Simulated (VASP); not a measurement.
A 71-atom supercell of GaN (wurtzite) holds N vacancy in charge state +0. It is relaxed twice, with the total moment held at 1 and at 3 μB. Calculation: PBE GGA, VASP's PBE PAW potentials (set 64) (plane waves; VASP). Settings: PREC = Normal, LREAL = Auto, ISYM = 0, EDIFF = 1E-5, 400 eV cut-off, 1×1×1 Γ-centred mesh, Gaussian smearing of 0.050 eV, potentials Ga N.

The supercell is sampled at Γ alone, which is coarse: total energies, pressure and levels can be off, energies of defects by several tenths of an eV.

**Question.** Which spin state lies lower, and by how much?

**Answer.** The state with 1 μB lies lower, by 2.52 eV.

The cell is a supercell with a defect, built from GaN (wurtzite).
